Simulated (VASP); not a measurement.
Level of theory: PBE GGA, VASP's PBE PAW potentials (set 64) (plane waves; VASP 6.6.1).

The input files of a VASP run:

**KPOINTS**
```
K-points
0
G
 1 1 1
0 0 0
```

POSCAR:
```
SnSi62
1
   10.9370747000     0.0000000000     0.0000000000
    0.0000000000    10.9370747000     0.0000000000
   -0.0000000000    -0.0000000000    10.9370747000
Si Sn
62 1
Direct
  0.4972950000   0.0000100000  -0.0000230000
  0.6229770000   0.1230230000   0.1234450000
  0.7495500000   0.2486090000  -0.0022980000
  0.8741470000   0.3731590000   0.1270910000
  0.7524910000  -0.0025480000   0.2511000000
  0.8754020000   0.1271990000   0.3759220000
  0.0002640000   0.0011180000  -0.0006270000
  0.1260740000   0.1267950000   0.1248100000
  0.2524330000   0.2516780000   0.0026700000
  0.3731750000   0.3751160000   0.1274610000
  0.5008260000   0.5019930000   0.0026010000
  0.6232630000   0.6235810000   0.1270630000
  0.7522440000   0.7514270000  -0.0008460000
  0.8747990000   0.8756110000   0.1249790000
  0.2498780000  -0.0003560000   0.2520460000
  0.3732730000   0.1260370000   0.3761240000
  0.5023490000   0.2474560000   0.2508130000
  0.7474510000   0.4981750000   0.2516270000
  0.8731360000   0.6230040000   0.3741880000
  0.4999140000   0.0010920000   0.5016640000
  0.6237120000   0.1272620000   0.6223640000
  0.7493100000   0.2483410000   0.4991320000
  0.8746910000   0.3749900000   0.6245270000
  0.7484220000  -0.0015650000   0.7485210000
  0.8762650000   0.1245360000   0.8754630000
 -0.0000310000   0.4996140000   0.0012970000
  0.1253110000   0.6239100000   0.1276010000
  0.2484800000   0.7480050000   0.0006350000
  0.3749550000   0.8732500000   0.1228420000
  0.0002190000   0.2488360000   0.2478070000
  0.1249480000   0.3757300000   0.3724480000
  0.2500010000   0.4977000000   0.2516090000
  0.3764250000   0.6236870000   0.3727950000
  0.5023050000   0.7500960000   0.2479760000
  0.6228600000   0.8768870000   0.3752550000
 -0.0013200000   0.0004190000   0.4989720000
  0.1266110000   0.1249620000   0.6275690000
  0.2501120000   0.2522260000   0.4986180000
  0.3751190000   0.3750320000   0.6267290000
  0.6226420000   0.6268570000   0.6266810000
  0.7494830000   0.7474390000   0.5014760000
  0.8759880000   0.8773140000   0.6253320000
  0.2525840000  -0.0010580000   0.7491100000
  0.3762750000   0.1261120000   0.8762450000
  0.5021760000   0.2511970000   0.7510060000
  0.6268950000   0.3758020000   0.8739100000
  0.7518160000   0.4985900000   0.7511260000
  0.8751980000   0.6243420000   0.8732250000
  0.0021310000   0.7476810000   0.2516770000
  0.1260130000   0.8747900000   0.3759060000
 -0.0012010000   0.5019970000   0.4982240000
  0.1254400000   0.6247990000   0.6259570000
  0.2498680000   0.7525000000   0.5019510000
  0.3772010000   0.8723790000   0.6231020000
 -0.0001280000   0.2512970000   0.7492060000
  0.1253560000   0.3724890000   0.8757760000
  0.2510010000   0.4994240000   0.7479930000
  0.3745390000   0.6263170000   0.8754660000
  0.5021180000   0.7504350000   0.7482210000
  0.6255070000   0.8725360000   0.8763450000
 -0.0016510000   0.7522350000   0.7498540000
  0.1246780000   0.8729900000   0.8767000000
  0.5007630000   0.4997880000   0.4975310000
```

### INCAR
```
SYSTEM = SnSi62
PREC = Normal
ENCUT = 400
EDIFF = 1E-5
NELM = 100
ALGO = Fast
LREAL = Auto
LASPH = .TRUE.
ISMEAR = 0
SIGMA = 0.05
GGA = PE
LMAXMIX = 4
LWAVE = .FALSE.
LCHARG = .FALSE.
NELMIN = 4
ISYM = 0
NELECT = 253.0
ISPIN = 2
NUPDOWN = 1
MAGMOM = 63*0.0159
IBRION = 2
ISIF = 2
NSW = 60
EDIFFG = -0.03
```

POTCAR, in this order: Si Sn (PBE.64 set). Program: vasp_gam.

Output of the run:

OSZICAR:
```
...
RMM:   4    -0.324947318836E+03   -0.86479E-04   -0.14470E-03   693   0.970E-02    0.455E-02
RMM:   5    -0.324947337666E+03   -0.18830E-04   -0.24508E-04   675   0.397E-02    0.202E-02
RMM:   6    -0.324947343653E+03   -0.59866E-05   -0.59239E-05   547   0.185E-02
  20 F= -.32494734E+03 E0= -.32493298E+03  d E =-.445051E-01  mag=     1.0000
       N       E                     dE             d eps       ncg     rms          rms(c)
DAV:   1    -0.324947678271E+03   -0.34061E-03   -0.17493E-02   752   0.249E-01    0.699E-02
RMM:   2    -0.324947771478E+03   -0.93206E-04   -0.10448E-03   640   0.718E-02    0.257E-02
RMM:   3    -0.324947784316E+03   -0.12838E-04   -0.17934E-04   652   0.335E-02    0.116E-02
RMM:   4    -0.324947786563E+03   -0.22478E-05   -0.33621E-05   445   0.150E-02
  21 F= -.32494779E+03 E0= -.32493340E+03  d E =-.449480E-01  mag=     1.0000
       N       E                     dE             d eps       ncg     rms          rms(c)
DAV:   1    -0.324960008330E+03   -0.12224E-01   -0.17178E-01   688   0.769E-01    0.198E-01
RMM:   2    -0.324960803170E+03   -0.79484E-03   -0.91654E-03   640   0.211E-01    0.756E-02
RMM:   3    -0.324960919670E+03   -0.11650E-03   -0.15899E-03   653   0.969E-02    0.369E-02
RMM:   4    -0.324960938281E+03   -0.18611E-04   -0.29742E-04   674   0.433E-02    0.227E-02
RMM:   5    -0.324960943307E+03   -0.50260E-05   -0.57493E-05   541   0.190E-02
  22 F= -.32496094E+03 E0= -.32494657E+03  d E =-.131567E-01  mag=     1.0000
       N       E                     dE             d eps       ncg     rms          rms(c)
DAV:   1    -0.324967314032E+03   -0.63758E-02   -0.37776E-01   656   0.114E+00    0.293E-01
RMM:   2    -0.324969072240E+03   -0.17582E-02   -0.20222E-02   640   0.313E-01    0.112E-01
RMM:   3    -0.324969334380E+03   -0.26214E-03   -0.35385E-03   655   0.145E-01    0.547E-02
RMM:   4    -0.324969374828E+03   -0.40448E-04   -0.65084E-04   678   0.645E-02    0.325E-02
RMM:   5    -0.324969386307E+03   -0.11479E-04   -0.12886E-04   660   0.282E-02    0.152E-02
RMM:   6    -0.324969389204E+03   -0.28972E-05   -0.27067E-05   442   0.127E-02
  23 F= -.32496939E+03 E0= -.32495503E+03  d E =-.216026E-01  mag=     1.0000
       N       E                     dE             d eps       ncg     rms          rms(c)
DAV:   1    -0.324969489100E+03   -0.10279E-03   -0.73213E-03   752   0.159E-01    0.416E-02
RMM:   2    -0.324969524805E+03   -0.35705E-04   -0.39926E-04   640   0.442E-02    0.158E-02
RMM:   3    -0.324969530921E+03   -0.61162E-05   -0.72655E-05   608   0.205E-02    0.796E-03
RMM:   4    -0.324969531763E+03   -0.84243E-06   -0.11805E-05   381   0.895E-03
  24 F= -.32496953E+03 E0= -.32495517E+03  d E =-.217452E-01  mag=     1.0000
       N       E                     dE             d eps       ncg     rms          rms(c)
DAV:   1    -0.324974094369E+03   -0.45634E-02   -0.69407E-02   688   0.489E-01    0.115E-01
RMM:   2    -0.324974356490E+03   -0.26212E-03   -0.32442E-03   641   0.124E-01    0.470E-02
RMM:   3    -0.324974398113E+03   -0.41622E-04   -0.61860E-04   655   0.580E-02    0.225E-02
RMM:   4    -0.324974407491E+03   -0.93780E-05   -0.12013E-04   665   0.261E-02    0.143E-02
RMM:   5    -0.324974409332E+03   -0.18416E-05   -0.20616E-05   399   0.116E-02
  25 F= -.32497441E+03 E0= -.32495998E+03  d E =-.487757E-02  mag=     1.0000
       N       E                     dE             d eps       ncg     rms          rms(c)
DAV:   1    -0.324976736757E+03   -0.23293E-02   -0.21458E-01   688   0.858E-01    0.202E-01
RMM:   2    -0.324977553688E+03   -0.81693E-03   -0.10059E-02   641   0.219E-01    0.820E-02
RMM:   3    -0.324977684682E+03   -0.13099E-03   -0.19232E-03   655   0.102E-01    0.394E-02
RMM:   4    -0.324977713756E+03   -0.29075E-04   -0.37201E-04   681   0.463E-02    0.242E-02
RMM:   5    -0.324977720133E+03   -0.63767E-05   -0.68750E-05   600   0.207E-02
  26 F= -.32497772E+03 E0= -.32496315E+03  d E =-.818837E-02  mag=     1.0000
       N       E                     dE             d eps       ncg     rms          rms(c)
DAV:   1    -0.324980454083E+03   -0.27403E-02   -0.82307E-02   688   0.528E-01    0.123E-01
RMM:   2    -0.324980766782E+03   -0.31270E-03   -0.36853E-03   640   0.134E-01    0.513E-02
RMM:   3    -0.324980815099E+03   -0.48317E-04   -0.66536E-04   658   0.618E-02    0.246E-02
RMM:   4    -0.324980823592E+03   -0.84933E-05   -0.11776E-04   659   0.275E-02    0.131E-02
RMM:   5    -0.324980825649E+03   -0.20565E-05   -0.21730E-05   398   0.122E-02
  27 F= -.32498083E+03 E0= -.32496624E+03  d E =-.310552E-02  mag=     1.0000
       N       E                     dE             d eps       ncg     rms          rms(c)
DAV:   1    -0.324981456823E+03   -0.63323E-03   -0.68645E-02   656   0.482E-01    0.112E-01
RMM:   2    -0.324981719118E+03   -0.26230E-03   -0.30886E-03   640   0.123E-01    0.464E-02
RMM:   3    -0.324981759833E+03   -0.40716E-04   -0.55808E-04   658   0.567E-02    0.225E-02
RMM:   4    -0.324981767078E+03   -0.72449E-05   -0.99969E-05   653   0.253E-02
  28 F= -.32498177E+03 E0= -.32496717E+03  d E =-.404695E-02  mag=     1.0000
       N       E                     dE             d eps       ncg     rms          rms(c)
DAV:   1    -0.324984133541E+03   -0.23737E-02   -0.84893E-02   640   0.520E-01    0.106E-01
RMM:   2    -0.324984377976E+03   -0.24444E-03   -0.30889E-03   640   0.120E-01    0.490E-02
RMM:   3    -0.324984422086E+03   -0.44110E-04   -0.61717E-04   660   0.560E-02    0.239E-02
RMM:   4    -0.324984431866E+03   -0.97803E-05   -0.11313E-04   663   0.252E-02    0.163E-02
RMM:   5    -0.324984433299E+03   -0.14329E-05   -0.20391E-05   395   0.112E-02
  29 F= -.32498443E+03 E0= -.32496980E+03  d E =-.266622E-02  mag=     1.0000
       N       E                     dE             d eps       ncg     rms          rms(c)
DAV:   1    -0.324985127753E+03   -0.69589E-03   -0.65815E-02   672   0.458E-01    0.928E-02
RMM:   2    -0.324985317581E+03   -0.18983E-03   -0.24036E-03   640   0.106E-01    0.425E-02
RMM:   3    -0.324985351973E+03   -0.34392E-04   -0.48128E-04   659   0.495E-02    0.204E-02
RMM:   4    -0.324985359379E+03   -0.74063E-05   -0.88654E-05   649   0.225E-02
  30 F= -.32498536E+03 E0= -.32497069E+03  d E =-.359230E-02  mag=     1.0000
       N       E                     dE             d eps       ncg     rms          rms(c)
DAV:   1    -0.324987212459E+03   -0.18605E-02   -0.93091E-02   656   0.533E-01    0.120E-01
RMM:   2    -0.324987530081E+03   -0.31762E-03   -0.37882E-03   640   0.132E-01    0.512E-02
RMM:   3    -0.324987579062E+03   -0.48981E-04   -0.69660E-04   656   0.604E-02    0.249E-02
RMM:   4    -0.324987589258E+03   -0.10196E-04   -0.13077E-04   663   0.268E-02    0.170E-02
RMM:   5    -0.324987590988E+03   -0.17303E-05   -0.22930E-05   398   0.119E-02
  31 F= -.32498759E+03 E0= -.32497299E+03  d E =-.223161E-02  mag=     1.0000
       N       E                     dE             d eps       ncg     rms          rms(c)
DAV:   1    -0.324987841799E+03   -0.25254E-03   -0.41633E-02   688   0.356E-01    0.790E-02
RMM:   2    -0.324987985399E+03   -0.14360E-03   -0.17095E-03   640   0.885E-02    0.337E-02
RMM:   3    -0.324988008325E+03   -0.22926E-04   -0.31884E-04   656   0.408E-02    0.167E-02
RMM:   4    -0.324988012819E+03   -0.44942E-05   -0.59085E-05   533   0.183E-02
  32 F= -.32498801E+03 E0= -.32497346E+03  d E =-.265344E-02  mag=     1.0000
       N       E                     dE             d eps       ncg     rms          rms(c)
DAV:   1    -0.324988610236E+03   -0.60191E-03   -0.69091E-02   656   0.461E-01    0.115E-01
RMM:   2    -0.324988900522E+03   -0.29029E-03   -0.33873E-03   640   0.120E-01    0.465E-02
RMM:   3    -0.324988946869E+03   -0.46347E-04   -0.60052E-04   662   0.549E-02    0.231E-02
RMM:   4    -0.324988953008E+03   -0.61385E-05   -0.98154E-05   644   0.241E-02
  33 F= -.32498895E+03 E0= -.32497436E+03  d E =-.940189E-03  mag=     1.0000
```

**OUTCAR**
```
------------------------ aborting loop because EDIFF is reached ----------------------------------------
  FORCE on cell =-STRESS in cart. coord.  units (eV):
  Direction    XX          YY          ZZ          XY          YZ          ZX
  --------------------------------------------------------------------------------------
  Total        9.8984344      9.9291322      9.8724704      8.1969337     -8.2009302      8.1796457
  in kB       12.1219798     12.1595734     12.0901834     10.0382606    -10.0431549     10.0170891
  external PRESSURE =      12.1239122 kB  Pullay stress =       0.0000000 kB
  volume of cell :     1308.29
      direct lattice vectors                 reciprocal lattice vectors
    10.937074700  0.000000000  0.000000000     0.091432127  0.000000000  0.000000000
     0.000000000 10.937074700  0.000000000     0.000000000  0.091432127  0.000000000
     0.000000000  0.000000000 10.937074700     0.000000000  0.000000000  0.091432127
 POSITION                                       TOTAL-FORCE (eV/Angst)
 -----------------------------------------------------------------------------------
      5.45710      0.02239      0.02946        -0.000881     -0.004013     -0.005868
      6.78451      1.44771      1.45149        -0.004555     -0.002507      0.002115
      8.16766      2.76661      0.05036         0.009009      0.006119     -0.003207
      9.48749      4.15101      1.45104         0.001567      0.001536      0.001445
      8.16805      0.04653      2.77195         0.000960      0.000752     -0.001277
      9.48996      1.44501      4.15621         0.003238      0.002156      0.000498
     10.92961      0.00840      0.01194        -0.007640      0.005171      0.012072
      1.32436      1.38866      1.39052        -0.002143     -0.005346     -0.006967
      2.70028      2.73318     10.93657        -0.000356     -0.003476      0.005331
      4.06123      4.10923      1.35255         0.004627     -0.007596     -0.004308
      5.46456      5.47283      0.01180        -0.003040      0.004415     -0.000449
      6.82857      6.87666      1.35172        -0.003828     -0.004749     -0.005064
      8.20471      8.23763     10.93618        -0.003703      0.002476      0.003425
      9.54901      9.61331      1.38950         0.004726      0.000173      0.002607
      2.70076     10.93548      2.73543        -0.002605      0.005520      0.000382
      4.06313      1.34811      4.11265         0.000323     -0.005193     -0.001533
      5.37021      2.83897      2.84306         0.001178      0.005720     -0.000759
      8.09761      5.56741      2.84129        -0.002330      0.001640      0.009918
      9.58927      6.87466      4.11122        -0.002934     -0.009406      0.000299
      5.46308      0.00512      5.47741         0.003939      0.007009      0.000053
      6.82718      1.34960      6.87755        -0.004177      0.002608     -0.003565
      8.09850      2.83710      5.56727        -0.002530      0.001626      0.004714
      9.58515      4.10873      6.87775         0.009378      0.001621     -0.006586
      8.20528     10.93639      8.23922        -0.002557     -0.002985     -0.003144
      9.55065      1.38651      9.61657         0.003335      0.000916      0.008470
     10.91234      5.47840      0.02882         0.003112      0.004961     -0.009285
      1.34599      6.85808      1.35719        -0.001299     -0.000775     -0.000234
      2.73869      8.19749     10.91534        -0.002491     -0.001604      0.001899
      4.07669      9.58883      1.35851         0.010557      0.009975     -0.006878
     10.88827      2.76744      2.77221         0.007391      0.002853      0.001275
      1.35908      4.10930      4.11497        -0.006612      0.004506      0.000291
      2.69791      5.47803      2.71540        -0.000510      0.004646      0.010238
      4.18512      6.74937      4.02548        -0.008197      0.011161     -0.001047
      5.45713      8.23673      2.71570         0.002492      0.001172      0.010687
      6.82664      9.57634      4.11455        -0.011244      0.004066      0.001853
     10.91551      0.02444      5.48493         0.003026     -0.003408     -0.002610
      1.34882      1.35607      6.86216        -0.002828     -0.001507     -0.004842
      2.70114      2.71300      5.48231         0.000527      0.001882      0.004408
      4.18888      4.02413      6.75386        -0.012475     -0.009811      0.011130
      6.91591      6.74978      6.75091         0.004061      0.009791      0.015179
      8.22750      8.23879      5.48119        -0.003301     -0.001946      0.013899
      9.58386      9.59209      6.86177        -0.004642     -0.002460     -0.007159
      2.73916     10.91322      8.20258         0.000262     -0.001144     -0.001154
      4.07902      1.35267      9.59567         0.005698      0.001720      0.002978
      5.45754      2.71127      8.24329         0.000559      0.005864     -0.006593
      6.82665      4.11031      9.58201        -0.013145     -0.000514      0.007100
      8.22410      5.47859      8.24211        -0.000875      0.014193      0.000144
      9.58275      6.85820      9.59519         0.003741     -0.014509     -0.006817
      0.00193      8.23649      2.73482        -0.005289     -0.000854     -0.009474
      1.37022      9.56673      4.11387        -0.003934      0.007237     -0.001689
     10.92921      5.47272      5.47664        -0.001680      0.000596      0.005104
      1.39423      6.81885      6.82154         0.001466     -0.007040     -0.004494
      2.79280      8.14199      5.44034         0.012780     -0.002384     -0.012682
      4.11785      9.53983      6.82198        -0.001716      0.005708     -0.005926
      0.00145      2.73259      8.23893        -0.003921     -0.005467     -0.000459
      1.37023      4.11310      9.56791        -0.006709     -0.003197      0.003644
      2.79535      5.43909      8.14553         0.001558     -0.011197     -0.007746
      4.12055      6.81760      9.54538         0.002738     -0.008023     -0.002081
      5.49981      8.14077      8.14445         0.007416     -0.002592     -0.007406
      6.82374      9.56675      9.56721         0.009810      0.007358      0.006953
      0.02319      8.19903      8.20222        -0.006177     -0.012287      0.000779
      1.36420      9.57212      9.57545         0.002880      0.006629      0.006836
      6.13516      4.80397      4.80310         0.017970     -0.017791     -0.014427
 -----------------------------------------------------------------------------------
    total drift:                               -0.008072      0.026586      0.054354
  FREE ENERGIE OF THE ION-ELECTRON SYSTEM (eV)
  ---------------------------------------------------
  free  energy   TOTEN  =      -324.9889530079 eV

  energy  without entropy=     -324.9597587264  energy(sigma->0) =     -324.97435587

 reached required accuracy - stopping structural energy minimisation
```
(Selected blocks of OUTCAR.)

**CONTCAR**
```
SnSi62
   1.00000000000000
    10.9370747000000001    0.0000000000000000    0.0000000000000000
     0.0000000000000000   10.9370747000000001    0.0000000000000000
     0.0000000000000000    0.0000000000000000   10.9370747000000001
  Si              Sn
    62     1
Direct
     0.4989543676285139    0.0020469462617371    0.0026936416017802
     0.6203221151365598    0.1323671362121618    0.1327126301588608
     0.7467864926688331    0.2529568812604100    0.0046046953015345
     0.8674617618758942    0.3795352227554077    0.1326719908446917
     0.7468225748149150    0.0042543895103424    0.2534457045771675
     0.8676871201282575    0.1321199213682606    0.3800115015544216
     0.9993176711236004    0.0007680371569772    0.0010917861739604
     0.1210890255751060    0.1269681050398783    0.1271382201744967
     0.2468923242213043    0.2499006432843201    0.9999540880345781
     0.3713267872913905    0.3757153531079030    0.1236663705477325
     0.4996362188784235    0.5003923166999259    0.0010788461862083
     0.6243502651042377    0.6287481016873950    0.1235908030525511
     0.7501736763580900    0.7531836642580654    0.9999179675644523
     0.8730863806233797    0.8789652311141729    0.1270446358656287
     0.2469365820167889    0.9998538435975965    0.2501060816400906
     0.3715007951876770    0.1232607947385398    0.3760279486079318
     0.4910094520882655    0.2595730548880590    0.2599467597607789
     0.7403814721072405    0.5090404898941725    0.2597849006636459
     0.8767675821720985    0.6285645203918730    0.3758974934504014
     0.4995013118477897    0.0004677266791854    0.5008114708507635
     0.6242234964161906    0.1233966405854646    0.6288293321185237
     0.7404633618822507    0.2594019330644042    0.5090271134420126
     0.8763906150626297    0.3756698840101913    0.6288468571366942
     0.7502262686913280    0.9999377132432656    0.7533298411128428
     0.8732360392084034    0.1267718064298787    0.8792638766046658
     0.9977386223794926    0.5009019552329838    0.0026349366608862
     0.1230671381480628    0.6270486925541825    0.1240906420180428
     0.2504042983273894    0.7495142087248665    0.9980123023178460
     0.3727401677731901    0.8767271909326555    0.1242114268328258
     0.9955380003423031    0.2530325747155895    0.2534694875119132
     0.1242639530570905    0.3757217574071690    0.3762403893093150
     0.2466758353569067    0.5008681127497897    0.2482745536361683
     0.3826547535049079    0.6171093965201038    0.3680582280898048
     0.4989570597154765    0.7531017030224004    0.2483025795328752
     0.6241738221216685    0.8755854268447154    0.3762021588571724
     0.9980285901342397    0.0022349676989187    0.5014988780951187
     0.1233256900151804    0.1239880919900534    0.6274219400019695
     0.2469708524889442    0.2480549642728628    0.5012596277155469
     0.3829983288406270    0.3679346137572346    0.6175194083741316
     0.6323359037712770    0.6171463884366106    0.6172497143734060
     0.7522578416064161    0.7532901290408105    0.5011568690872498
     0.8762725500481932    0.8770252952090979    0.6273864379981573
     0.2504468747256838    0.9978193051867960    0.7499790326888566
     0.3729532738228720    0.1236777881332919    0.8773522357749027
     0.4989948314737049    0.2478971683850135    0.7537018827092565
     0.6241753548056905    0.3758146353925946    0.8761031615013944
     0.7519468492699958    0.5009193693368509    0.7535934484229547
     0.8761709998652054    0.6270600091767037    0.8773085164615785
     0.0001768773150017    0.7530801896984187    0.2500504316230727
     0.1252816816417452    0.8747061127240037    0.3761399608153299
     0.9992805234805894    0.5003819989816042    0.5007404633009787
     0.1274773871645122    0.6234616212093455    0.6237078583289299
     0.2553520986266503    0.7444396998009164    0.4974216505726404
     0.3765035288708956    0.8722467240765700    0.6237483793892623
     0.0001323260600502    0.2498466662126716    0.7533025944164401
     0.1252830797303303    0.3760694487723670    0.8748144562716802
     0.2555844321798613    0.4973071616637296    0.7447633888491206
     0.3767503554538776    0.6233478478076373    0.8727548307252350
     0.5028592569901484    0.7443274859713436    0.7446647137528979
     0.6239091580553282    0.8747085485636480    0.8747506440902144
     0.0021200602452292    0.7496551436937671    0.7499466651411343
     0.1247313180152423    0.8751994293452183    0.8755040881401632
     0.5609505664668454    0.4392368195178713    0.4391574595851029
```

The cell is charged, with a uniform compensating background. The supercell is sampled at Γ alone, which is coarse: total energies, pressure and levels can be off, energies of defects by several tenths of an eV.

The cell is a supercell with a defect, built from Si (diamond): Sn on a Si site next to a Si vacancy, charge -1. The Sn atom doesn't stay on its site: it relaxes to midway between the two sites (the split-vacancy configuration). Two nearly degenerate spin-down levels share one electron through the smearing, which can suppress a Jahn-Teller distortion.
